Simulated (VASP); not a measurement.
Data:

```xyz
3
Lattice="0.0000 2.9497 2.9497 2.9497 0.0000 2.9497 2.9497 2.9497 0.0000" Properties=species:S:1:pos:R:3 pbc="T T T"
Al     1.4748     1.4748     1.4748
Al     4.4245     4.4245     4.4245
Pt     0.0000     0.0000     0.0000
```

All values below come from r2SCAN meta-GGA, VASP's PBE PAW potentials (set 64) (plane waves; VASP). Run with 530 eV cut-off, 8×8×8 Γ-centred mesh, first-order Methfessel-Paxton smearing of 0.10 eV, potentials Al Pt.

Finite-difference elastic constants of metals are sensitive to mesh and smearing; shear constants can be off by tens of GPa.

**Question.** Give the elastic stiffness tensor with the ions relaxed (GPa, in the frame of the cell).

**Answer.** 
|  | xx | yy | zz | yz | xz | xy |
|---|---|---|---|---|---|---|
| xx | 174 | 128 | 128 | 0.0 | 0.0 | 0.0 |
| yy | 128 | 174 | 128 | 0.0 | 0.0 | 0.0 |
| zz | 128 | 128 | 174 | 0.0 | 0.0 | 0.0 |
| yz | 0.0 | 0.0 | 0.0 | 24.6 | 0.0 | 0.0 |
| xz | 0.0 | 0.0 | 0.0 | 0.0 | 24.6 | 0.0 |
| xy | 0.0 | 0.0 | 0.0 | 0.0 | 0.0 | 24.6 |

**Question.** What does the run give for the Hill bulk modulus, Hill shear modulus, Young's modulus, Poisson's ratio?

**Answer.** 
```
Quantity              Result
------------------  --------
Hill bulk modulus    143 GPa
Hill shear modulus  23.8 GPa
Young's modulus     67.7 GPa
Poisson's ratio        0.421
```

The compound is PtAl2 in the fluorite structure. It was relaxed first.
